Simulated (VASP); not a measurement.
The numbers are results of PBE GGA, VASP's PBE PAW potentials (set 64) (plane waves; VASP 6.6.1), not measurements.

VASP ran on this input.

**INCAR**
```
NELM=100   ! most electronic steps
LMAXMIX=6   ! l cut-off of mixed one-centre charges
ENCUT=400   ! plane-wave cut-off (eV)
PREC=Accurate
LWAVE=F
LASPH=T
LREAL=F   ! projection in real space or not
SYSTEM=Eu
LCHARG=F
ISIF=2
NELECT=7.9
EDIFF=1E-6   ! SCF stop (eV)
ISMEAR=0   ! Gaussian
ALGO=Normal
SIGMA=0.05   ! width (eV)
GGA=PE   ! PBE
```

KPOINTS:
```
Regular mesh
0
gamma
  10 10 10
```

POSCAR:
```
Eu
1.0
 -2.3038480000   2.3327270000   2.2377590000
  2.3038480000  -2.3327270000   2.2377590000
  2.3038480000   2.3327270000  -2.2377590000
Eu
1
Cartesian
  0.0000000000   0.0000000000   0.0000000000
```

POTCAR, in this order: Eu_2 (PBE.64 set). Program: vasp_std.

The run wrote:

File OUTCAR:
```
 ion  position               nearest neighbor table
   1  0.000  0.000  0.000-
  LATTYP: Found a body centered orthorhombic cell.
 ALAT       =     4.4755180000
 B/A-ratio  =     1.0295335646
 C/A-ratio  =     1.0424388864
 Subroutine PRICEL returns:
 Original cell was already a primitive cell.
 Subroutine GETGRP returns: Found  8 space group operations
The static configuration has the point symmetry D_2h.
The dynamic configuration has the point symmetry D_2h.
 Subroutine INISYM returns: Found  8 space group operations
 Subroutine IBZKPT returns following result:
 Found    171 irreducible k-points:

 Following reciprocal coordinates:
            Coordinates               Weight
  0.000000  0.000000  0.000000      1.000000
  0.100000 -0.000000  0.000000      4.000000
  0.200000 -0.000000  0.000000      4.000000
  0.300000  0.000000 -0.000000      4.000000
  0.400000  0.000000 -0.000000      4.000000
  0.500000  0.000000  0.000000      2.000000
 -0.000000  0.100000  0.000000      4.000000
  0.100000  0.100000  0.000000      8.000000
...
```

File OSZICAR:
```
       N       E                     dE             d eps       ncg     rms          rms(c)
DAV:   1     0.624622810738E+01    0.62462E+01   -0.30796E+03  2960   0.567E+02
DAV:   2    -0.189462606237E+01   -0.81409E+01   -0.80035E+01  4384   0.947E+01
DAV:   3    -0.197312361671E+01   -0.78498E-01   -0.75665E-01  3320   0.661E+00
DAV:   4    -0.197456723948E+01   -0.14436E-02   -0.14431E-02  4856   0.135E+00
DAV:   5    -0.197456986798E+01   -0.26285E-05   -0.26285E-05  3320   0.317E-02    0.615E+00
DAV:   6    -0.198871871929E+01   -0.14149E-01   -0.23162E-03  4664   0.529E-01    0.366E+00
DAV:   7    -0.199362257153E+01   -0.49039E-02   -0.34499E-03  4200   0.550E-01    0.506E-02
DAV:   8    -0.199364299809E+01   -0.20427E-04   -0.52550E-05  4800   0.586E-02    0.264E-02
DAV:   9    -0.199365771933E+01   -0.14721E-04   -0.40015E-05  4200   0.509E-02    0.770E-03
DAV:  10    -0.199365712065E+01    0.59869E-06   -0.14504E-06  3888   0.106E-02
   1 F= -.19936571E+01 E0= -.19926620E+01  d E =-.199018E-02
```

**OUTCAR**
```
------------------------ aborting loop because EDIFF is reached ----------------------------------------
  FORCE on cell =-STRESS in cart. coord.  units (eV):
  Direction    XX          YY          ZZ          XY          YZ          ZX
  --------------------------------------------------------------------------------------
  Total       -0.5780313     -0.5844373     -0.5415550      0.0000000      0.0000000      0.0000000
  in kB      -19.2517795    -19.4651382    -18.0369075      0.0000000      0.0000000      0.0000000
  external PRESSURE =     -18.9179418 kB  Pullay stress =       0.0000000 kB
  volume of cell :       48.11
      direct lattice vectors                 reciprocal lattice vectors
    -2.303848000  2.332727000  2.237759000     0.000000000  0.214341412  0.223437823
     2.303848000 -2.332727000  2.237759000     0.217028207  0.000000000  0.223437823
     2.303848000  2.332727000 -2.237759000     0.217028207  0.214341412  0.000000000
 POSITION                                       TOTAL-FORCE (eV/Angst)
 -----------------------------------------------------------------------------------
      0.00000      0.00000      0.00000        -0.000000      0.000000     -0.000000
 -----------------------------------------------------------------------------------
    total drift:                                0.000000     -0.000000      0.000000
  FREE ENERGIE OF THE ION-ELECTRON SYSTEM (eV)
  ---------------------------------------------------
  free  energy   TOTEN  =        -1.9936571206 eV

  energy  without entropy=       -1.9916669365  energy(sigma->0) =       -1.99266203
```
(Selected blocks of OUTCAR.)

The 4f electrons are frozen in the core of the lanthanide potential, so the 4f levels and their magnetism are missing. The cell is charged, with a uniform compensating background.

The crystal is Eu in the bcc structure, with the cell strained from cubic to body-centred orthorhombic. The cell was not relaxed at this level. The run is one of a series of settings (ISMEAR = 0, NELECT = 7.9, SIGMA = 0.05 against the base run), some of them coarse on purpose.
